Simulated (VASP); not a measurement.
VASP runs on MnSb (NiAs type) share one base input (PBE GGA, plane waves, VASP's PBE PAW potentials (set 64)) and change the settings named in each case.

### INCAR
```
! general
SYSTEM  = MnSb
PREC    = Accurate
ENCUT   = 400
LREAL   = .FALSE.
LASPH   = .TRUE.

! electronic loop
EDIFF   = 1E-6
NELM    = 100
ALGO    = Normal
LMAXMIX = 4

! smearing
ISMEAR  = 1
SIGMA   = 0.1

! functional
GGA     = PE

! spin
ISPIN   = 2
MAGMOM  = 3.6 3.6 0.0 0.0

! ions
ISIF    = 2

! output
LWAVE   = .FALSE.
LCHARG  = .FALSE.
LORBIT  = 10
```

POSCAR:
```
MnSb
4.1566550
  0.4957041179  -0.8684913711   0.0000000000
  0.4957041179   0.8684913711   0.0000000000
  0.0000000000   0.0000000000   1.4195219473
Mn Sb
2 2
Cartesian
  0.0000000000   0.0000000000   0.7097609737
  0.0000000000   0.0000000000   0.0000000000
  0.4957041179   0.2894977027   0.3548804868
  0.5059017430  -0.2894977027   1.0646414605
```

KPOINTS:
```
K-points
0
G
8 8 5
0 0 0
```

POTCAR, in this order: Mn_pv Sb (PBE.64 set). Program: vasp_std.

```
change     E (eV/atom)  P (GPa)  largest force (eV/Å)  moment (μB)  −TS (eV)
---------  -----------  -------  --------------------  -----------  --------
base run       -6.5641    -3.80                 0.229         6.95   -0.0009
IVDW = 13      -6.9790    -6.63                 0.227         6.95   -0.0009
IVDW = 12      -6.9447    -6.56                 0.227         6.95   -0.0009
GGA = PS       -7.0320    -7.53                 0.214         6.94   -0.0012
```
 Energies of different potentials or functionals have different zeros. The moments were started parallel, and other spin orders were not tried in this run.

The compound is MnSb in the NiAs type structure. The cell was not relaxed at this level, atoms are displaced from their ideal sites.
